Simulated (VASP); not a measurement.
Level of theory: vdW-DF2, VASP's PBE PAW potentials (set 64) (plane waves; VASP).

The input files of a VASP run:

KPOINTS:
```
Automatic mesh
0
Gamma
10 10 5
0 0 0
```

### POSCAR
```
TiSe2
1
    1.8176539174    -3.1482690128     0.0000000000
    1.8176539174     3.1482690128     0.0000000000
    0.0000000000     0.0000000000     6.3173798020
Ti Se
1 2
Direct
  0.0000000000   0.0000000000   0.0000000000
  0.3333330000   0.6666670000   0.2429123929
  0.6666670000   0.3333330000   0.7570876071
```

**INCAR**
```
! general
SYSTEM    =  TiSe2
PREC      =  Accurate
ENCUT     =  520
LREAL     =  .False.
LASPH     =  .True.   ! aspherical one-centre terms

! electronic loop
EDIFF     =  1E-7   ! SCF stop (eV)
NELM      =  100   ! most electronic steps
ALGO      =  Normal   ! blocked Davidson
LMAXMIX   =  4   ! l cut-off of mixed one-centre charges

! smearing
ISMEAR    =  1   ! Methfessel-Paxton
SIGMA     =  0.1   ! width (eV)

! functional
GGA       =  ML
LUSE_VDW  =  .True.
AGGAC     =  0.0
ZAB_VDW   =  -1.8867

! ions
IBRION    =  2
NSW       =  30   ! most ionic steps
ISIF      =  4   ! ions and shape, fixed volume
EDIFFG    =  -0.01

! output
LWAVE     =  .False.
LCHARG    =  .False.
```

POTCAR, in this order: Ti_sv Se (PBE.64 set). Program: vasp_std.

The resulting files:

**OSZICAR**
```
       N       E                     dE             d eps       ncg     rms          rms(c)
DAV:   1     0.206291474605E+03    0.20629E+03   -0.11495E+04  1856   0.143E+03
DAV:   2     0.540306548585E+01   -0.20089E+03   -0.19869E+03  2112   0.361E+02
DAV:   3    -0.138684288130E+02   -0.19271E+02   -0.18734E+02  2952   0.103E+02
DAV:   4    -0.143908169216E+02   -0.52239E+00   -0.52221E+00  2344   0.174E+01
DAV:   5    -0.144182410482E+02   -0.27424E-01   -0.27423E-01  2872   0.316E+00    0.118E+01
DAV:   6    -0.137492542884E+02    0.66899E+00   -0.66726E+01  2728   0.498E+01    0.171E+01
DAV:   7    -0.115196043546E+02    0.22296E+01   -0.61196E+01  2656   0.459E+01    0.571E+00
DAV:   8    -0.109548061753E+02    0.56480E+00   -0.36966E+00  2368   0.135E+01    0.136E+00
DAV:   9    -0.110050678922E+02   -0.50262E-01   -0.48984E-01  2568   0.443E+00    0.182E+00
DAV:  10    -0.109708233748E+02    0.34245E-01   -0.42578E-01  2544   0.416E+00    0.368E-01
DAV:  11    -0.109726266837E+02   -0.18033E-02   -0.56329E-02  2400   0.162E+00    0.353E-01
DAV:  12    -0.109706807912E+02    0.19459E-02   -0.16102E-02  2376   0.868E-01    0.297E-02
DAV:  13    -0.109707241333E+02   -0.43342E-04   -0.47406E-04  2344   0.181E-01    0.345E-02
DAV:  14    -0.109707012072E+02    0.22926E-04   -0.12496E-04  2560   0.723E-02    0.518E-03
DAV:  15    -0.109707014656E+02   -0.25839E-06   -0.45425E-06  2232   0.165E-02    0.288E-03
DAV:  16    -0.109707019198E+02   -0.45426E-06   -0.39788E-06  2840   0.130E-02    0.420E-03
DAV:  17    -0.109707019171E+02    0.26789E-08   -0.11509E-06  2008   0.785E-03    0.110E-03
DAV:  18    -0.109707019362E+02   -0.19060E-07   -0.39522E-08  1024   0.147E-03
   1 F= -.10970702E+02 E0= -.10970792E+02  d E =-.109707E+02
       N       E                     dE             d eps       ncg     rms          rms(c)
DAV:   1    -0.109747546915E+02   -0.40528E-02   -0.31957E-01  1856   0.309E+00    0.204E-01
DAV:   2    -0.109758763334E+02   -0.11216E-02   -0.16185E-02  1944   0.807E-01    0.145E-01
DAV:   3    -0.109757382219E+02    0.13811E-03   -0.24630E-03  2752   0.354E-01    0.742E-02
DAV:   4    -0.109756806692E+02    0.57553E-04   -0.35896E-04  2312   0.113E-01    0.509E-02
DAV:   5    -0.109756704048E+02    0.10264E-04   -0.81230E-05  1968   0.661E-02    0.127E-02
DAV:   6    -0.109756704413E+02   -0.36442E-07   -0.10673E-05  2232   0.266E-02    0.561E-03
DAV:   7    -0.109756703333E+02    0.10800E-06   -0.43178E-07  2464   0.629E-03    0.340E-03
DAV:   8    -0.109756703876E+02   -0.54383E-07   -0.10659E-07  1136   0.316E-03
   2 F= -.10975670E+02 E0= -.10975745E+02  d E =-.496845E-02
       N       E                     dE             d eps       ncg     rms          rms(c)
DAV:   1    -0.109763276175E+02   -0.65728E-03   -0.43051E-01  1856   0.358E+00    0.235E-01
DAV:   2    -0.109778545988E+02   -0.15270E-02   -0.21708E-02  1952   0.930E-01    0.167E-01
DAV:   3    -0.109776745350E+02    0.18006E-03   -0.34374E-03  2776   0.412E-01    0.875E-02
DAV:   4    -0.109775909534E+02    0.83582E-04   -0.50547E-04  2312   0.133E-01    0.585E-02
DAV:   5    -0.109775773841E+02    0.13569E-04   -0.10789E-04  1968   0.752E-02    0.148E-02
DAV:   6    -0.109775775741E+02   -0.18997E-06   -0.14282E-05  2224   0.303E-02    0.652E-03
DAV:   7    -0.109775774566E+02    0.11747E-06   -0.57152E-07  2504   0.701E-03    0.398E-03
DAV:   8    -0.109775775080E+02   -0.51416E-07   -0.15606E-07  1200   0.376E-03
   3 F= -.10977578E+02 E0= -.10977631E+02  d E =-.687557E-02
       N       E                     dE             d eps       ncg     rms          rms(c)
DAV:   1    -0.109836194525E+02   -0.60420E-02   -0.28423E-01  1856   0.598E+00    0.474E-01
DAV:   2    -0.109829512884E+02    0.66816E-03   -0.62039E-02  2264   0.167E+00    0.493E-01
DAV:   3    -0.109799671594E+02    0.29841E-02   -0.35607E-02  2592   0.121E+00    0.208E-01
DAV:   4    -0.109790383760E+02    0.92878E-03   -0.46320E-03  2312   0.422E-01    0.448E-02
DAV:   5    -0.109790184645E+02    0.19912E-04   -0.20946E-04  2040   0.121E-01    0.159E-02
DAV:   6    -0.109790169189E+02    0.15456E-05   -0.18031E-05  2624   0.340E-02    0.591E-03
DAV:   7    -0.109790166286E+02    0.29029E-06   -0.22323E-06  2184   0.115E-02    0.211E-03
DAV:   8    -0.109790166827E+02   -0.54085E-07   -0.30739E-07  1992   0.524E-03
   4 F= -.10979017E+02 E0= -.10979035E+02  d E =-.143917E-02
       N       E                     dE             d eps       ncg     rms          rms(c)
DAV:   1    -0.109834991201E+02   -0.44825E-02   -0.24908E-01  1856   0.561E+00    0.446E-01
DAV:   2    -0.109833448687E+02    0.15425E-03   -0.57407E-02  2336   0.160E+00    0.493E-01
DAV:   3    -0.109803150079E+02    0.30299E-02   -0.33548E-02  2624   0.117E+00    0.196E-01
DAV:   4    -0.109795033590E+02    0.81165E-03   -0.39725E-03  2328   0.394E-01    0.421E-02
DAV:   5    -0.109794859068E+02    0.17452E-04   -0.18086E-04  2008   0.113E-01    0.150E-02
DAV:   6    -0.109794844504E+02    0.14564E-05   -0.15630E-05  2560   0.325E-02    0.543E-03
DAV:   7    -0.109794842278E+02    0.22267E-06   -0.18652E-06  2256   0.106E-02    0.195E-03
DAV:   8    -0.109794842748E+02   -0.47063E-07   -0.26424E-07  1904   0.490E-03
   5 F= -.10979484E+02 E0= -.10979435E+02  d E =-.190677E-02
```

### OUTCAR
```
------------------------ aborting loop because EDIFF is reached ----------------------------------------
  FORCE on cell =-STRESS in cart. coord.  units (eV):
  Direction    XX          YY          ZZ          XY          YZ          ZX
  --------------------------------------------------------------------------------------
  Total        0.4039122      0.4039122      0.3854008      0.0000000      0.0000000      0.0000000
  in kB        8.9505052      8.9505057      8.5403005      0.0000000      0.0000000      0.0000000
  external PRESSURE =       8.8137704 kB  Pullay stress =       0.0000000 kB
  volume of cell :       72.30
      direct lattice vectors                 reciprocal lattice vectors
     1.828503468 -3.167060998 -0.000000000     0.273447663 -0.157875077  0.000000000
     1.828503468  3.167060998  0.000000000     0.273447663  0.157875077 -0.000000000
     0.000000000  0.000000000  6.242632983    -0.000000000 -0.000000000  0.160188818
  FREE ENERGIE OF THE ION-ELECTRON SYSTEM (eV)
  ---------------------------------------------------
  free  energy   TOTEN  =       -10.9794842748 eV

  energy  without entropy=      -10.9793354962  energy(sigma->0) =      -10.97943468

 reached required accuracy - stopping structural energy minimisation
```
(Selected blocks of OUTCAR.)

**CONTCAR**
```
TiSe2
   1.00000000000000
     1.8285034684446828   -3.1670609979817286   -0.0000000000000000
     1.8285034684446828    3.1670609979817286    0.0000000000000000
     0.0000000000000000    0.0000000000000000    6.2426329828865903
  Ti              Se
     1     2
Direct
     0.0000000000000000    0.0000000000000000    0.0000000000000000
     0.3333330000000032    0.6666669999999968    0.2481535820795317
     0.6666669999999968    0.3333330000000032    0.7518464179204682
```

The compound is TiSe2 in the 1T layered structure. This cell is one point of a volume scan, at 0.97 of the reference volume. Symmetry was kept, so distortions that lower it aren't found.
